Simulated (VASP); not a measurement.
These are vdW-DF2, VASP's PBE PAW potentials (set 64) (plane waves; VASP) values and carry that method's errors.

VASP input:

File KPOINTS:
```
kpoints
0
gamma
12 12 12
0 0 0
```

**POSCAR**
```
Eu
4.5318090
 -0.4999999606   0.4999999606   0.4999999606
  0.4999999606  -0.4999999606   0.4999999606
  0.4999999606   0.4999999606  -0.4999999606
Eu
1
Cartesian
  0.0000000000   0.0000000000   0.0000000000
```

INCAR:
```
! general
SYSTEM   = Eu
PREC     = Accurate
ENCUT    = 520
LREAL    = .FALSE.
LASPH    = .TRUE.

! electronic loop
EDIFF    = 1E-7
NELM     = 100
ALGO     = Normal
LMAXMIX  = 6

! smearing
ISMEAR   = 1
SIGMA    = 0.1

! functional
GGA      = ML
LUSE_VDW = .TRUE.
AGGAC    = 0.0
ZAB_VDW  = -1.8867

! ions
ISIF     = 2

! output
LWAVE    = .FALSE.
LCHARG   = .FALSE.
```

POTCAR, in this order: Eu_2 (PBE.64 set). Program: vasp_std.

Output

OSZICAR:
```
       N       E                     dE             d eps       ncg     rms          rms(c)
DAV:   1     0.117636943724E+02    0.11764E+02   -0.38667E+03  1184   0.819E+02
DAV:   2     0.102183291012E+01   -0.10742E+02   -0.10537E+02  1728   0.106E+02
DAV:   3     0.882214355360E+00   -0.13962E+00   -0.13097E+00  1568   0.868E+00
DAV:   4     0.879714114473E+00   -0.25002E-02   -0.24658E-02  1856   0.165E+00
DAV:   5     0.879707471919E+00   -0.66426E-05   -0.66426E-05  1592   0.529E-02    0.607E+00
DAV:   6     0.865121229028E+00   -0.14586E-01   -0.30472E-03  1856   0.386E-01    0.366E+00
DAV:   7     0.856130590041E+00   -0.89906E-02   -0.80388E-03  1640   0.653E-01    0.651E-02
DAV:   8     0.855836193234E+00   -0.29440E-03   -0.63276E-04  1880   0.207E-01    0.222E-02
DAV:   9     0.855799130111E+00   -0.37063E-04   -0.37768E-05  1224   0.484E-02    0.986E-03
DAV:  10     0.855789462063E+00   -0.96680E-05   -0.35852E-05  1776   0.534E-02    0.197E-03
DAV:  11     0.855788974008E+00   -0.48805E-06   -0.38398E-07  1488   0.634E-03    0.649E-04
DAV:  12     0.855788652302E+00   -0.32171E-06   -0.52331E-08  1560   0.271E-03    0.365E-04
DAV:  13     0.855788748101E+00    0.95799E-07   -0.71175E-09   728   0.882E-04
   1 F= 0.85578875E+00 E0= 0.85615062E+00  d E =-.108561E-02
```

OUTCAR:
```
------------------------ aborting loop because EDIFF is reached ----------------------------------------
  FORCE on cell =-STRESS in cart. coord.  units (eV):
  Direction    XX          YY          ZZ          XY          YZ          ZX
  --------------------------------------------------------------------------------------
  Total       -0.1249854     -0.1249854     -0.1249854     -0.0000000     -0.0000000      0.0000000
  in kB       -4.3031381     -4.3031381     -4.3031381     -0.0000000     -0.0000000      0.0000000
  external PRESSURE =      -4.3031381 kB  Pullay stress =       0.0000000 kB
  volume of cell :       46.54
      direct lattice vectors                 reciprocal lattice vectors
    -2.265904321  2.265904321  2.265904321     0.000000000  0.220662450  0.220662450
     2.265904321 -2.265904321  2.265904321     0.220662450  0.000000000  0.220662450
     2.265904321  2.265904321 -2.265904321     0.220662450  0.220662450  0.000000000
 POSITION                                       TOTAL-FORCE (eV/Angst)
 -----------------------------------------------------------------------------------
      0.00000      0.00000      0.00000         0.000000      0.000000      0.000000
 -----------------------------------------------------------------------------------
    total drift:                               -0.000000     -0.000000      0.000000
  FREE ENERGIE OF THE ION-ELECTRON SYSTEM (eV)
  ---------------------------------------------------
  free  energy   TOTEN  =         0.8557887481 eV

  energy  without entropy=        0.8568743625  energy(sigma->0) =        0.85615062
```
(Selected blocks of OUTCAR.)

### OUTCAR
```
 val. band max:        1.6184337283   @ k =   0.3333   0.1667   0.1667

 cond. band min:       1.6570864926   @ k =   0.3333   0.2500   0.0833


 Fermi energy:         1.6453405683

 k-point     1 :       0.0000    0.0000    0.0000
  band No.  band energies     occupation
      1     -17.1428      2.00000
      2     -17.1428      2.00000
      3     -17.1428      2.00000
      4      -2.1173      2.00000
      5       3.9371      0.00000
      6       3.9371      0.00000
      7       3.9371      0.00000
      8       5.4992      0.00000

 k-point     2 :       0.0833    0.0000    0.0000
  band No.  band energies     occupation
      1     -17.1696      2.00000
      2     -17.1513      2.00000
      3     -17.1429      2.00000
      4      -1.9673      2.00000
      5       3.8192      0.00000
      6       3.8717      0.00000
      7       4.0850      0.00000
      8       5.3217      0.00000

 k-point     3 :       0.1667    0.0000    0.0000
  band No.  band energies     occupation
      1     -17.2416      2.00000
      2     -17.1743      2.00000
      3     -17.1431      2.00000
      4      -1.5390      2.00000
      5       3.5296     -0.00000
      6       3.5781     -0.00000
      7       4.5213      0.00000
      8       5.1434      0.00000

 k-point     4 :       0.2500    0.0000    0.0000
  band No.  band energies     occupation
      1     -17.3375      2.00000
      2     -17.2055      2.00000
      3     -17.1435      2.00000
      4      -0.9035      2.00000
      5       3.1097     -0.00000
      6       3.1910     -0.00000
      7       5.2219      0.00000
      8       5.2309      0.00000

 k-point     5 :       0.3333    0.0000    0.0000
  band No.  band energies     occupation
      1     -17.4308      2.00000
      2     -17.2364      2.00000
      3     -17.1438      2.00000
      4      -0.2046      2.00000
      5       2.7566     -0.00000
      6       2.8982     -0.00000
      7       5.4013      0.00000
...
```

The 4f electrons are frozen in the core of the lanthanide potential, so the 4f levels and their magnetism are missing. Eu is a metal: the band maximum and minimum printed above are only the mesh levels nearest the Fermi energy, not the edges of a gap.

The crystal is elemental Eu in the bcc structure. This cell is one point of a volume scan, at 1.03 of the reference volume.
